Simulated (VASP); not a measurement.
# YSb (F-43m) in VASP: a series of runs, part 2 of 2

VASP 6.6.1. The steps go on from the part before.

## Step 5: Single point, PBEsol

This run uses another cell than the first one, of 40.38 Å³/atom.

INCAR

```
PREC = Accurate ; ENCUT = 500
EDIFF = 1E-6 ; ISMEAR = -1
SIGMA = 0.02 ; LREAL = False
LASPH = True ; NELM = 120
ALGO = Normal ; ISIF = 2
LWAVE = False ; LCHARG = True
GGA = PS ; LELF = True
LVHAR = True ; NBANDS = 15
GGA_COMPAT = False
```

KPOINTS

```
Automatic mesh
0
Gamma
  6 6 6
```

POSCAR

```
YSb
1.0
    0.0000000000      3.4307639344      3.4307639344
    3.4307639344      0.0000000000      3.4307639344
    3.4307639344      3.4307639344      0.0000000000
Y Sb
1 1
Direct
    0.0000000000      0.0000000000      0.0000000000
    0.2500000000      0.2500000000      0.2500000000
```

Potentials or basis: VASP PAW PBE potentials, release 64 (Y_sv, Sb).

On the command line:

```sh
cat potpaw_PBE.64/Y_sv/POTCAR potpaw_PBE.64/Sb/POTCAR > POTCAR
mpirun -np 1 vasp_std > vasp.out
```

OUTCAR:

```text
PREC = Accurate
   ENCUT = 500
   EDIFF = 1E-6
   ISMEAR = -1
   LREAL = False
   LASPH = True
   NELM = 120
   ISIF = 2
   GGA = PS

 ion  position               nearest neighbor table
   1  0.000  0.000  0.000-   2 2.97   2 2.97   2 2.97   2 2.97
   2  0.250  0.250  0.250-   1 2.97   1 2.97   1 2.97   1 2.97

  LATTYP: Found a face centered cubic cell.
 ALAT       =     6.8615278688

  Lattice vectors:

 A1 = (   0.0000000000,   3.4307639344,   3.4307639344)
 A2 = (   3.4307639344,   0.0000000000,   3.4307639344)
 A3 = (   3.4307639344,   3.4307639344,   0.0000000000)

Analysis of symmetry for initial positions (statically):
=====================================================================
 Subroutine PRICEL returns:
 Original cell was already a primitive cell.

 Routine SETGRP: Setting up the symmetry group for a
 face centered cubic supercell.

 Subroutine GETGRP returns: Found 24 space group operations
 (whereof 24 operations were pure point group operations)
 out of a pool of 48 trial point group operations.

The static configuration has the point symmetry T_d .

Analysis of symmetry for dynamics (positions and initial velocities):
=====================================================================
 Subroutine PRICEL returns:
 Original cell was already a primitive cell.

 Routine SETGRP: Setting up the symmetry group for a
 face centered cubic supercell.

 Subroutine GETGRP returns: Found 24 space group operations
 (whereof 24 operations were pure point group operations)
 out of a pool of 48 trial point group operations.

The dynamic configuration has the point symmetry T_d .

 Subroutine INISYM returns: Found 24 space group operations
 (whereof 24 operations are pure point group operations),
 and found     1 'primitive' translations

----------------------------------------------------------------------------------------

                                     Primitive cell

  volume of cell :      80.7612

  direct lattice vectors                    reciprocal lattice vectors
     0.000000000  3.430763934  3.430763934    -0.145740135  0.145740135  0.145740135
     3.430763934  0.000000000  3.430763934     0.145740135 -0.145740135  0.145740135
     3.430763934  3.430763934  0.000000000     0.145740135  0.145740135 -0.145740135

  length of vectors
     4.851832885  4.851832885  4.851832885     0.252429319  0.252429319  0.252429319

  position of ions in fractional coordinates (direct lattice)
     0.000000000  0.000000000  0.000000000
     0.250000000  0.250000000  0.250000000

  ion indices of the primitive-cell ions
   primitive index   ion index
                 1           1
                 2           2

----------------------------------------------------------------------------------------

 KPOINTS: Automatic mesh

Automatic generation of k-mesh.
 Grid dimensions read from file:
 generate k-points for:    6    6    6

 Generating k-lattice:

  Cartesian coordinates                     Fractional coordinates (reciprocal lattice)
    -0.024290023  0.024290023  0.024290023     0.166666667  0.000000000  0.000000000
     0.024290023 -0.024290023  0.024290023     0.000000000  0.166666667  0.000000000
     0.024290023  0.024290023 -0.024290023     0.000000000  0.000000000  0.166666667

  Length of vectors
     0.042071553  0.042071553  0.042071553

  Shift w.r.t. Gamma in fractional coordinates (k-lattice)
     0.000000000  0.000000000  0.000000000

 Subroutine IBZKPT returns following result:
 ===========================================

 Found     16 irreducible k-points:

 Following reciprocal coordinates:
            Coordinates               Weight
  0.000000  0.000000  0.000000      1.000000
  0.166667  0.000000  0.000000      8.000000
  0.333333  0.000000  0.000000      8.000000
  0.500000  0.000000  0.000000      4.000000
  0.166667  0.166667  0.000000      6.000000
  0.333333  0.166667  0.000000     24.000000
[... 8 lines left out ...]
 -0.333333  0.333333  0.166667     24.000000
 -0.333333  0.500000  0.166667     12.000000
   k-points           NKPTS =     16   k-points in BZ     NKDIM =     16   number of bands    NBANDS=     15
   number of dos      NEDOS =    301   number of ions     NIONS =      2
   total plane-waves  NPLWV =  46656
   dimension x,y,z NGX =    36 NGY =   36 NGZ =   36
   dimension x,y,z NGXF=    72 NGYF=   72 NGZF=   72
   ions per type =               1   1
   NGX,Y,Z   is equivalent  to a cutoff of  12.34, 12.34, 12.34 a.u.
   NGXF,Y,Z  is equivalent  to a cutoff of  24.67, 24.67, 24.67 a.u.
 SYSTEM =  unknown system
   PREC   = accura    normal or accurate (medium, high low for compatibility)
   ISTART =      0    job   : 0-new  1-cont  2-samecut
   ICHARG =      2    charge: 1-file 2-atom 10-const
   ISPIN  =      1    spin polarized calculation?
   LNONCOLLINEAR =      F non collinear calculations
   LSORBIT =      F    spin-orbit coupling
   LASPH  =      T    aspherical Exc in radial PAW
   ENCUT  =  500.0 eV  36.75 Ry    6.06 a.u.   8.85  8.85  8.85*2*pi/ulx,y,z
   NELM   =    120;   NELMIN=  2; NELMDL= -5     # of ELM steps
   EDIFF  = 0.1E-05   stopping-criterion for ELM
   LREAL  =      F    real-space projection
   EDIFFG = 0.1E-04   stopping-criterion for IOM
   NSW    =      0    number of steps for IOM
   IBRION =     -1    ionic relax: 0-MD 1-quasi-New 2-CG
   NFREE  =      0    steps in history (QN), initial steepest desc. (CG)
   ISIF   =      2    stress and relaxation
   ISYM   =      2    0-nonsym 1-usesym 2-fastsym
   POTIM  = 0.5000    time-step for ionic-motion
   TEBEG  =    0.0;   TEEND  =   0.0 temperature during run
   PSTRESS=    0.0 pullay stress
   NELECT =      16.0000    total number of electrons
   NUPDOWN=      -1.0000    fix difference up-down
   EMIN   =  10.00;   EMAX   =-10.00  energy-range for DOS
   EFERMI =   0.00;   METHOD = LEGACY
   ISMEAR =    -1;   SIGMA  =   0.02  broadening in eV -4-tet -1-fermi 0-gaus
   EFERMI_NEDOS =   21; number of points for ismear=-14 and -15
   IALGO  =     38    algorithm
   IMIX   =      4    mixing-type and parameters
     AMIX     =   0.40;   BMIX     =  1.00
     AMIX_MAG =   1.60;   BMIX_MAG =  1.00
  volume/ion in A,a.u.               =      40.38       272.50
  Fermi-wavevector in a.u.,A,eV,Ry     =   0.954364  1.803486 12.392328  0.910810
  Thomas-Fermi vector in A             =   2.083104
   LORBIT       =      0    0 simple, 1 ext, 2 COOP (PROOUT), +10 PAW based schemes
   GGA     = PS    functional components
   LHFCALC =     F    Hartree Fock is set to
   AEXX    =    0.0000 exact exchange contribution
   IVDW    =     0    specifies the selected vdW correction
   LEPSILON=     F    determine dielectric tensor
   LRPA    =     F    only Hartree local field effects (RPA)
 non-spin polarized calculation
  energy-cutoff  :      500.00
  volume of cell :       80.76
 maximum number of plane-waves:      2085
   NGX = 17   NGY = 17   NGZ = 17

 number of electron      16.0000000 magnetization

 Free energy of the ion-electron system (eV)
  ---------------------------------------------------
  ext. energy  EPLUGINS =         0.00000000
  ---------------------------------------------------
  free energy    TOTEN  =       -12.48698346 eV

  energy without entropy =      -12.48698346  energy(sigma->0) =      -12.48698346

 E-fermi :   2.3108     XC(G=0):  -8.2766

 val. band max:        1.7546691731   @ k =   0.5000   0.5000   0.0000
 cond. band min:       3.1035857538   @ k =   0.5000   0.5000   0.0000
 fundamental gap:      1.3489165807
 Fermi energy:         2.3108206112

 k-point     1 :       0.0000    0.0000    0.0000
  band No.  band energies     occupation
      1     -40.4613      2.00000
      2     -20.4534      2.00000
      3     -20.4534      2.00000
      4     -20.4534      2.00000
      5      -6.2653      2.00000
      6       1.1856      2.00000
      7       1.1856      2.00000
      8       1.1856      2.00000
      9       4.5084      0.00000
     10       4.5084      0.00000
     11       4.5547      0.00000
     12       8.0317      0.00000
     13       8.0317      0.00000
     14       8.0317      0.00000
[... 257 lines left out ...]
      2     -20.4899      2.00000
      3     -20.4706      2.00000
      4     -20.4670      2.00000
      5      -5.4747      2.00000
      6       0.1598      2.00000
      7       1.0764      2.00000
      8       1.6851      2.00000
      9       3.1845      0.00000
     10       4.4429      0.00000
     11       4.9629      0.00000
     12       5.4690      0.00000
     13       6.1107      0.00000
     14       9.0903      0.00000
     15       9.5660      0.00000

------------------------ aborting loop because EDIFF is reached ----------------------------------------

  FORCE on cell =-STRESS in cart. coord.  units (eV):
  Direction    XX          YY          ZZ          XY          YZ          ZX
  --------------------------------------------------------------------------------------
  -------------------------------------------------------------------------------------
  Total        0.0095521      0.0095521      0.0095521      0.0000000      0.0000000     -0.0000000
  in kB        0.1894989      0.1894989      0.1894989      0.0000000      0.0000000     -0.0000000
  external PRESSURE =       0.1894989 kB  Pullay stress =       0.0000000 kB

 VOLUME and BASIS-vectors are now :
 -----------------------------------------------------------------------------
  energy-cutoff  :      500.00
  volume of cell :       80.76
      direct lattice vectors                 reciprocal lattice vectors
     0.000000000  3.430763934  3.430763934    -0.145740135  0.145740135  0.145740135
     3.430763934  0.000000000  3.430763934     0.145740135 -0.145740135  0.145740135
     3.430763934  3.430763934  0.000000000     0.145740135  0.145740135 -0.145740135

 POSITION                                       TOTAL-FORCE (eV/Angst)
 -----------------------------------------------------------------------------------
      0.00000      0.00000      0.00000         0.000000      0.000000      0.000000
      1.71538      1.71538      1.71538        -0.000000     -0.000000     -0.000000
 -----------------------------------------------------------------------------------
    total drift:                                0.000000      0.000000      0.000000

  FREE ENERGIE OF THE ION-ELECTRON SYSTEM (eV)
  ---------------------------------------------------
  free  energy   TOTEN  =       -12.4869834627 eV

  energy  without entropy=      -12.4869834627  energy(sigma->0) =      -12.48698346
```

Wall time 16 s (1 thread of Intel Xeon 8481C, shared host); peak memory 0.22 GiB.

What came out:

```yaml
Free_energy: -12.4870 eV
Pressure: 0.0 GPa
Band_gap_on_the_k_mesh: 1.35 eV
```

Caveat: the structure was generated, so it needn't be the stable form of YSb; the PAW data sets were made with another functional, which shifts forces and pressure a little; spin-orbit coupling is left out, which moves the levels of the heavy elements. A k mesh can miss the band edges.

## Step 6: Summary

```csv
task,level,potentials or basis,cell,k mesh,smearing,gap on the mesh (eV),pressure (GPa)
relaxation of cell and atoms,LDA,"VASP PAW LDA potentials, release 64 (Y_sv, Sb)","relaxed from a = 4.917 Å, angles 60.0°, 2 atoms",6 × 6 × 6,fermi-dirac 0.02 eV,1.30,0.0
single point,LDA,"VASP PAW LDA potentials, release 64 (Y_sv, Sb)","a = 4.803 Å, angles 60.0°, 2 atoms",6 × 6 × 6,fermi-dirac 0.02 eV,1.29,0.1
single point,PBE,"VASP PAW PBE potentials, release 64 (Y_sv, Sb)","a = 4.905 Å, angles 60.0°, 2 atoms",4 × 4 × 4,gaussian 0.01 eV,1.45,0.3
single point,PBEsol,"VASP PAW PBE potentials, release 64 (Y_sv, Sb)","a = 4.852 Å, angles 60.0°, 2 atoms",6 × 6 × 6,fermi-dirac 0.02 eV,1.35,0.0
```

Alike in all rows: no spin polarisation; cutoff (eV) 500.

Caveats: the structure was generated, so it needn't be the stable form of YSb; spin-orbit coupling is left out, which moves the levels of the heavy elements; the PAW data sets were made with another functional, which shifts forces and pressure a little (at least some runs).

Total energies depend on the potentials used, so only differences within one code and one set of settings carry meaning.
